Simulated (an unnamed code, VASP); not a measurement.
# SnO: VASP beside the unnamed code, part 2 of 2

Aim: how closely do two programs agree when they are given the same cell, functional and k mesh? The cell is generated by rule, not measured, and may not be a known phase. The cell is taken from a series of runs on this material, whose earlier steps may have relaxed or scaled it; both programs get it as it stands.

VASP 6.6.1 and the unnamed code.

So far: The starting structure; VASP: zone-centre phonons, PBEsol.

**2. VASP: zone-centre phonons, PBEsol (continued)**

Level of this step: PBEsol; plane waves and PAW (Sn_d, O); invented cell (VASP).

Numbers of over 12 decimals in the logs are rounded to 6 here.

From OUTCAR (step 2):

```text
ion  position               nearest neighbor table
   1  0.230  0.230  0.000-   3 2.40   4 2.40   3 2.40   4 2.40   2 2.87   2 3.37   2 3.49   2 3.49

  LATTYP: Found a base centered orthorhombic cell.
 ALAT       =     6.2470205594
 B/A-ratio  =     1.1132793395
 C/A-ratio  =     0.4702743316

 Subroutine GETGRP returns: Found  8 space group operations
 (whereof  8 operations were pure point group operations)

The static configuration has the point symmetry D_2h.

 Found    147 irreducible k-points:

   k-points           NKPTS =    147   k-points in BZ     NKDIM =    147   number of bands    NBANDS=     26

   dimension x,y,z NGX =    40 NGY =   40 NGZ =   24
   dimension x,y,z NGXF=    80 NGYF=   80 NGZF=   48

   ENCUT  =  600.0 eV  44.10 Ry    6.64 a.u.   9.34  9.34  5.87*2*pi/ulx,y,z

   NELECT =      40.0000    total number of electrons

 k-points in reciprocal lattice and weights: Automatic mesh
   0.00000000  0.00000000  0.00000000       0.001
   0.12500000  0.00000000  0.00000000       0.005
   0.25000000  0.00000000  0.00000000       0.005
   0.37500000  0.00000000  0.00000000       0.005
   0.50000000  0.00000000  0.00000000       0.003
   0.12500000  0.12500000  0.00000000       0.003
   0.25000000  0.12500000  0.00000000       0.005
   0.37500000  0.12500000  0.00000000       0.005
   0.50000000  0.12500000  0.00000000       0.005
[...]
-0.37500000  0.37500000  0.50000000       0.003
   0.50000000  0.50000000  0.50000000       0.001

 average (electrostatic) potential at core
       1 -99.3021       2 -99.3021       3 -67.5184       4 -67.5184

  Total        0.0692579     -0.0008534      0.0350275      0.0000000      0.0000000      0.0000000
  in kB        1.7387431     -0.0214253      0.8793769      0.0000000      0.0000000      0.0000000
  external PRESSURE =       0.8655649 kB  Pullay stress =       0.0000000 kB

  energy-cutoff  :      600.00
  volume of cell :       63.82
      direct lattice vectors                 reciprocal lattice vectors
     3.123510280 -3.477339461  0.000000000     0.160076310 -0.143788090  0.000000000
     3.123510280  3.477339461  0.000000000     0.160076310  0.143788090  0.000000000
     0.000000000  0.000000000  2.937813418     0.000000000  0.000000000  0.340389214

 POSITION                                       TOTAL-FORCE (eV/Angst)
 -----------------------------------------------------------------------------------
      1.43657      0.00000      0.00000         0.054749      0.000000     -0.000000
      4.81045      0.00000      0.00000        -0.054749      0.000000     -0.000000
      3.12351     -2.23939      1.46891         0.000000      0.021772     -0.000000
      3.12351      2.23939      1.46891         0.000000     -0.021772      0.000000
 -----------------------------------------------------------------------------------
    total drift:                               -0.000000     -0.000000     -0.000000

 Eigenvectors and eigenvalues of the dynamical matrix
 ----------------------------------------------------

   1 f  =   13.387803 THz    84.118049 2PiTHz  446.569050 cm-1    55.367481 meV
             X         Y         Z           dx          dy          dz
      1.436570  0.000000  0.000000     0.005037    0.000000   -0.000000
      4.810451  0.000000  0.000000    -0.005037   -0.000000    0.000000
      3.123510 -2.239392  1.468907     0.000000    0.707089    0.000000
      3.123510  2.239392  1.468907     0.000000   -0.707089   -0.000000

   2 f  =    6.844149 THz    43.003059 2PiTHz  228.296250 cm-1    28.305115 meV
             X         Y         Z           dx          dy          dz
      1.436570  0.000000  0.000000    -0.000000    0.244450    0.000000
      4.810451  0.000000  0.000000     0.000000    0.244450    0.000000
      3.123510 -2.239392  1.468907     0.000000   -0.663509   -0.000000
      3.123510  2.239392  1.468907    -0.000000   -0.663509    0.000000

   3 f  =    5.966452 THz    37.488321 2PiTHz  199.019402 cm-1    24.675250 meV
             X         Y         Z           dx          dy          dz
      1.436570  0.000000  0.000000     0.707089    0.000000   -0.000000
      4.810451  0.000000  0.000000    -0.707089   -0.000000    0.000000
      3.123510 -2.239392  1.468907    -0.000000   -0.005037    0.000000
      3.123510  2.239392  1.468907     0.000000    0.005037    0.000000

   4 f  =    2.720464 THz    17.093177 2PiTHz   90.744900 cm-1    11.250929 meV
             X         Y         Z           dx          dy          dz
      1.436570  0.000000  0.000000    -0.000000   -0.690972    0.000000
      4.810451  0.000000  0.000000    -0.000000    0.690972    0.000000
      3.123510 -2.239392  1.468907     0.150192   -0.000000    0.000000
      3.123510  2.239392  1.468907    -0.150192    0.000000    0.000000

   5 f  =    1.597344 THz    10.036408 2PiTHz   53.281659 cm-1     6.606081 meV
             X         Y         Z           dx          dy          dz
      1.436570  0.000000  0.000000     0.265844   -0.000000    0.000000
      4.810451  0.000000  0.000000     0.265844    0.000000   -0.000000
      3.123510 -2.239392  1.468907    -0.655231    0.000000    0.000000
      3.123510  2.239392  1.468907    -0.655231    0.000000    0.000000

   6 f  =    0.002634 THz     0.016551 2PiTHz    0.087864 cm-1     0.010894 meV
             X         Y         Z           dx          dy          dz
      1.436570  0.000000  0.000000    -0.000000   -0.000000    0.663902
      4.810451  0.000000  0.000000    -0.000000   -0.000000    0.663902
      3.123510 -2.239392  1.468907    -0.000000   -0.000000    0.243380
      3.123510  2.239392  1.468907    -0.000000   -0.000000    0.243380

   7 f/i=    0.007791 THz     0.048952 2PiTHz    0.259878 cm-1     0.032221 meV
             X         Y         Z           dx          dy          dz
      1.436570  0.000000  0.000000    -0.000000    0.663509    0.000000
      4.810451  0.000000  0.000000    -0.000000    0.663509    0.000000
      3.123510 -2.239392  1.468907    -0.000000    0.244450    0.000000
      3.123510  2.239392  1.468907    -0.000000    0.244450    0.000000

   8 f/i=    0.053662 THz     0.337167 2PiTHz    1.789963 cm-1     0.221927 meV
             X         Y         Z           dx          dy          dz
      1.436570  0.000000  0.000000    -0.655231   -0.000000   -0.000000
      4.810451  0.000000  0.000000    -0.655231   -0.000000   -0.000000
      3.123510 -2.239392  1.468907    -0.265844   -0.000000   -0.000000
      3.123510  2.239392  1.468907    -0.265844   -0.000000   -0.000000

   9 f/i=    2.509592 THz    15.768234 2PiTHz   83.710989 cm-1    10.378835 meV
             X         Y         Z           dx          dy          dz
      1.436570  0.000000  0.000000    -0.000000   -0.000000    0.707107
      4.810451  0.000000  0.000000    -0.000000   -0.000000   -0.707107
      3.123510 -2.239392  1.468907     0.000000   -0.000000   -0.000000
      3.123510  2.239392  1.468907     0.000000   -0.000000   -0.000000

  10 f/i=    4.529390 THz    28.458997 2PiTHz  151.084191 cm-1    18.732044 meV
             X         Y         Z           dx          dy          dz
      1.436570  0.000000  0.000000    -0.000000    0.000000    0.000000
      4.810451  0.000000  0.000000    -0.000000    0.000000    0.000000
      3.123510 -2.239392  1.468907    -0.000000    0.000000   -0.707107
      3.123510  2.239392  1.468907     0.000000    0.000000    0.707107

  11 f/i=    5.570919 THz    35.003118 2PiTHz  185.825866 cm-1    23.039461 meV
             X         Y         Z           dx          dy          dz
      1.436570  0.000000  0.000000    -0.000000   -0.000000   -0.243380
      4.810451  0.000000  0.000000     0.000000   -0.000000   -0.243380
      3.123510 -2.239392  1.468907     0.000000   -0.000000    0.663902
      3.123510  2.239392  1.468907    -0.000000   -0.000000    0.663902

  12 f/i=    5.843673 THz    36.716879 2PiTHz  194.923945 cm-1    24.167478 meV
             X         Y         Z           dx          dy          dz
      1.436570  0.000000  0.000000     0.000000    0.150192   -0.000000
      4.810451  0.000000  0.000000     0.000000   -0.150192    0.000000
      3.123510 -2.239392  1.468907     0.690972    0.000000   -0.000000
      3.123510  2.239392  1.468907    -0.690972    0.000000   -0.000000

 ELASTIC MODULI CONTR FROM IONIC RELAXATION (kBar)
 Direction    XX          YY          ZZ          XY          YZ          ZX
 --------------------------------------------------------------------------------
 XX       -1431.9386   -446.2887   -203.1357     -0.0000      0.0000      0.0000
 YY        -446.2887  -1082.1815    -30.2793      0.0000     -0.0000      0.0000
 ZZ        -203.1357    -30.2793    -29.9739     -0.0000      0.0000      0.0000
 XY           0.0000     -0.0000     -0.0000     -6.9895      0.0000      0.0000
 YZ           0.0000     -0.0000      0.0000      0.0000     -0.0000     -0.0000
 ZX           0.0000      0.0000      0.0000      0.0000     -0.0000     -0.0000
 --------------------------------------------------------------------------------
```

Energies printed during the response cycles are not total energies of the cell. The PAW data sets were made with PBE, which is usual practice but a small mismatch for other functionals.

**3. The unnamed code: zone-centre phonons, PBEsol**

The unnamed code runs on its default PAW (the set named soft_2) files.

The same cell, functional, mesh and smearing now go to the unnamed code, which takes its cutoff from its data sets.

The input, input.yaml:

```yaml
crystal:
  lattice:
    - [3.1235102797, -3.4773394612, 0.0]
    - [3.1235102797, 3.4773394612, 0.0]
    - [0.0, 0.0, 2.9378134181]
  atoms:
    - { symbol: Sn, position: [0.2299607811, 0.2299607811, 0.0] }
    - { symbol: Sn, position: [0.7700392189, 0.7700392189, 0.0] }
    - { symbol: O, position: [0.8219978576, 0.1780021424, 0.5] }
    - { symbol: O, position: [0.1780021424, 0.8219978576, 0.5] }
kpoints:
  mp_grid: { grid: [8, 8, 12] }
hamiltonian:
  xc: pbesol
scf:
  occupations: { method: methfessel_paxton, width: 0.15 }
output:
  eigenvalues: true
phonons:
  method: dfpt
```

Command:

```bash
$ dft run input.yaml --threads 4 --pin off --max-ram 7168MiB --backend cpu --events-out ev --progress --plain --runs-dir out
```

What it wrote:

```text
zone centre: on kpoints.mp_grid the ground state, and the responses unless they are solved on pairs of k-points, stand on 238 of the mesh's 768 k-points, reduced under 2 symmetry operations, with k and −k counted as one. Each operation leaves every solved displacement unchanged or reverses it
Engine: dft, aarch64-unknown-linux-gnu
Pseudopotentials: kind: paw
Pseudopotential: Sn, paw, valence charge 14, recommended cutoff 420 eV (normal), Sn.paw
Pseudopotential: O, paw, valence charge 6, recommended cutoff 420 eV (normal), O.paw
Functional definition: PBEsol
  exchange = pbesol_x
  correlation = pbesol_c
Crystal: 4 atoms, lattice volume = 63.818 Å³
Basis set: ecut = 420 eV, 1265 PW (Γ), exchange–correlation on 64×64×40 points (8 copies of the dense FFT grid, shifted against one another)
Bands: 24, of which v1, the nominal top of the filled ones, is band 20 counted from 1 (19 counted from 0)
Symmetry: 8 space group operations
k-points: 238 of 768 (irreducible under 2 space group operations, time reversal used)
Non-local potential: Sn, projectors of the file, l = 0: 2, l = 1: 2, l = 2: 2, l = 3: 2
Non-local potential: O, projectors of the file, l = 0: 2, l = 1: 2, l = 2: 1
PAW form: soft (Blöchl's): semilocal exchange-correlation on the pseudo side does not see the compensation charge
PAW frozen core: Sn, regenerated for the run's functional, and the local potential with it (the file was generated under x = pbe(κ = 0.804, μ = 0.219515), c = pbe(β = 0.066725))
PAW frozen core: O, regenerated for the run's functional, and the local potential with it (the file was generated under x = pbe(κ = 0.804, μ = 0.219515), c = pbe(β = 0.066725))
PAW one-centre angular grid: Sn, 590 points (default); XC on 64 Gauss nodes
PAW one-centre angular grid: O, 110 points (default); XC on 64 Gauss nodes
Initial density: superposition of atomic densities (neutral atoms: chi_scale 0, normalization atom), corrected by the library's trained network
Initial wavefunctions: pseudopotential atomic-orbital guess
Functional: x = pbesol(κ = 0.804, μ = 0.123457), c = pbesol(β = 0.046)
SCF iter   1: F=—  HF=-13018.875705 eV  |F-HF|=—  |Δ(HF+E_count)|=         —  Δρ=1.54e-2  dr2=1.43e-1  ethr=1.77e-3  ⟨swp⟩=5.6  Hψ=25607  notcnv=0
preconditioner: auto → Kerker (q_TF=auto, 2.524 Å⁻¹)  [metal: Δε(μ)=0.026 eV  Ē_g=17.285 eV  σ=0.150 eV  W_gap=0.15  n_scr=10 (ndim 8)  ℏωp=29.4 eV  f_vac=0.000  D(μ)=0.22/eV (n_scr^D=0)]
SCF iter   2: F=—  HF=-13018.848019 eV  |F-HF|=—  |Δ(HF+E_count)|=   2.77e-2  S|Δr|=    0.00e0  Δρ=6.21e-3  dr2=2.78e-2  ethr=3.58e-4  ⟨swp⟩=1.0  Hψ=7617  notcnv=0
SCF iter   3: F=—  HF=-13018.842072 eV  |F-HF|=—  |Δ(HF+E_count)|=   5.95e-3  S|Δr|=    0.00e0  Δρ=1.09e-3  dr2=1.04e-3  ethr=6.96e-5  ⟨swp⟩=2.0  Hψ=7215  notcnv=0
SCF iter   4: F=—  HF=-13018.841840 eV  |F-HF|=—  |Δ(HF+E_count)|=   2.32e-4  S|Δr|=    0.00e0  Δρ=2.33e-4  dr2=5.40e-5  ethr=2.59e-6  ⟨swp⟩=2.6  Hψ=9976  notcnv=0
SCF iter   5: F=—  HF=-13018.841822 eV  |F-HF|=—  |Δ(HF+E_count)|=   1.80e-5  S|Δr|=    0.00e0  Δρ=1.11e-4  dr2=1.69e-5  ethr=1.35e-7  ⟨swp⟩=2.2  Hψ=8961  notcnv=0
SCF iter   6: F=—  HF=-13018.841819 eV  |F-HF|=—  |Δ(HF+E_count)|=   2.67e-6  S|Δr|=    0.00e0  Δρ=3.43e-5  dr2=1.21e-6  ethr=4.24e-8  ⟨swp⟩=2.0  Hψ=7492  notcnv=0
SCF iter   7: F=—  HF=-13018.841820 eV  |F-HF|=—  |Δ(HF+E_count)|=   7.98e-7  S|Δr|=    0.00e0  Δρ=8.12e-6  dr2=6.16e-8  ethr=3.01e-9  ⟨swp⟩=2.2  Hψ=7282  notcnv=0
SCF iter   8: F=—  HF=-13018.841820 eV  |F-HF|=—  |Δ(HF+E_count)|=   9.21e-9  S|Δr|=    0.00e0  Δρ=2.17e-6  dr2=4.76e-9  ethr=1.54e-10  ⟨swp⟩=2.0  Hψ=7724  notcnv=0
SCF iter   9: F=—  HF=-13018.841820 eV  |F-HF|=—  |Δ(HF+E_count)|=  2.73e-11  S|Δr|=    0.00e0  Δρ=6.01e-7  dr2=2.52e-10  ethr=1.19e-11  ⟨swp⟩=3.0  Hψ=10499  notcnv=0
SCF iter  10: F=—  HF=-13018.841820 eV  |F-HF|=—  |Δ(HF+E_count)|=  4.00e-11  S|Δr|=    0.00e0  Δρ=2.80e-7  dr2=5.84e-11  ethr=1.00e-12  ⟨swp⟩=2.0  Hψ=9093  notcnv=0
SCF iter  11: F=-13018.841820 eV  HF=-13018.841820 eV  |F-HF|=1.82e-12  |Δ(HF+E_count)|=  1.46e-11  S|Δr|=    0.00e0  Δρ=7.57e-8  dr2=4.51e-12  ethr=1.00e-12  ⟨swp⟩=5.0  Hψ=27022  notcnv=0
SCF 1 converged in 11 iterations: F = -13018.841820 eV  dr2 = 4.51e-12
  greatest PAW one-centre occupation: 0.993 electrons in one spin orbital (limit 2), on the Sn atom at site 1 (counted from 0), in its partial waves of l = 2
DFPT response loops at Γ: preconditioner auto → Kerker (q_TF=auto, 2.524 Å⁻¹) (partly filled bands, converged f_vac=0.000); β = 1.00, the filter's whole step (`scf.mixing.beta` (0.50) is not read by the response loops under this deck's `scf.mixing.preconditioner`; to damp them name `kerker` or `kerker_dos`, under which they read `scf.mixing.beta`, and type it under 1.00, their step now; both keys bind the ground state too); Broyden in place of MSR1
SCF converged after 11 iterations
Stability not checked: this state was not tested for a lower state beside it, because cold or Methfessel-Paxton smearing, or corrected tetrahedra, fill the levels in a way that the test cannot read (fill_not_monotonic; see scf.lower_state_search)
Free energy (F): -13018.841820 eV
Harris-Foulkes:  -13018.841820 eV  (|F-HF|=1.82e-12)
Internal energy: -13018.841708 eV  (E = F + TS)
E sigma→0 (E₀):  -13018.841792 eV
Entropy (-TS):   -0.000111 eV (-0.028 meV/atom)
Fermi energy:    10.443469 eV
--- Per-component energies (eV) ---
  E_band       = -139.656931
  E_kinetic    = 718.906737
  E_local      = -2239.251159  (includes V_loc(G=0)·N_el)
  E_nonlocal   = 35.165013
  E_hartree    = 1249.333137
  E_xc         = -905.790836
  E_vxc        = -382.284104  (∫ρ·V_xc dr)
  E_paw        = -8428.496175  (= ΣΔE_a)
  E_vpaw       = -770.864344  (= ΣTr[D̂ρ^β])
  E_aug_tail   = 0.004657  (compensation charges beyond the density's cutoff)
  E_ewald      = -3449.353338
  E_core_change = 0.640255  (= ΣΔE_core)
  E_smearing   = -0.000111  (= −TS)
  E_closure    = -0.000000  (closes the sum)
  Σ components = -13018.841820   (vs F -13018.841820, Δ=0.00e0)
--- Band table (eV; the first three rows and the last of 238) ---
  k-point 0: bands = [... 16 lower, 7.9070, 8.2003, 8.8091, 8.9906, 12.8965, 14.2875, 15.8129, 18.7378]
  k-point 1: bands = [... 16 lower, 7.7403, 8.2481, 8.6271, 9.0431, 13.0276, 14.1727, 15.8854, 18.2656]
  k-point 2: bands = [... 16 lower, 7.4089, 8.0979, 8.4509, 9.1822, 13.2666, 13.8290, 16.0616, 16.3842]
  k-point 237: bands = [... 16 lower, 6.9420, 7.7218, 8.3901, 9.0506, 12.0804, 13.5453, 14.2761, 14.5607]
--- Phonons (Γ-DFPT): 6 representative perturbations + reference, on 238 of 768 k-points (Σ response iterations 19) ---
  k mesh reduced under 2 symmetry operations, with k and −k counted as one. Each operation leaves every solved displacement unchanged or reverses it
  ASR residual: 4.284e-5 → 0.000e0 eV/Å²; symmetrization residual: 2.465e-6 eV/Å²
  ASR residual per site (eV/Å²): 2.21e-5 2.21e-5 4.28e-5 4.28e-5
  Γ frequencies (cm⁻¹): -199.13 -189.04 -155.03 -84.20 0.00 0.00 0.00 36.69 90.74 197.54 225.87 446.40
  non-analytic LO–TO correction: not included (Born effective charges unavailable; polar crystals: no LO–TO splitting at Γ)
```

The job ended after 56 s (4 threads of Arm Neoverse V2, shared host).

**4. Differences**

Known differences besides the PAW data sets themselves: the cutoff is 420 eV in the unnamed code and 600 eV in VASP; the unnamed code makes its cores anew for this functional, VASP keeps those of its PBE data sets. Total energies have different zeros and are not compared.

Compared:

```
      quantity  unnamed   VASP  difference
 mode 1 (cm⁻¹)  -199.1  -194.9     +2.16 %
 mode 2 (cm⁻¹)  -189.0  -185.8     +1.73 %
 mode 3 (cm⁻¹)  -155.0  -151.1     +2.61 %
 mode 4 (cm⁻¹)   -84.2   -83.7     +0.58 %
 mode 8 (cm⁻¹)    36.7    53.3    -31.14 %
 mode 9 (cm⁻¹)    90.7    90.7     -0.01 %
mode 10 (cm⁻¹)   197.5   199.0     -0.74 %
mode 11 (cm⁻¹)   225.9   228.3     -1.06 %
mode 12 (cm⁻¹)   446.4   446.6     -0.04 %
```

**5. What came out**

```yaml
difference_in_mode_8_zone_centre_phonons_pbesol: -31 %
```

What this shows: The difference in mode 8 is -31 % (zone-centre phonons, PBEsol), beyond the 3 % picked in this series as the mark of a large difference. No further run was made for the zone-centre phonons, PBEsol pair, so its cause stays open. Differences of this kind measure data sets and numerical settings, not the functional's error against experiment.

[Lines on the potential files, build, host, timing and source positions are cut from VASP's logs without a mark.]

[Logs are printed without paths, hosts, clocks, repeated set-up lines and the standing remarks that a program may print on its own settings, such as how far it seeks lower states.]

[Hosts, paths, dates, database ids (printed as entryN), source tags and the programs' standing remarks are cut or masked in the printed files.]
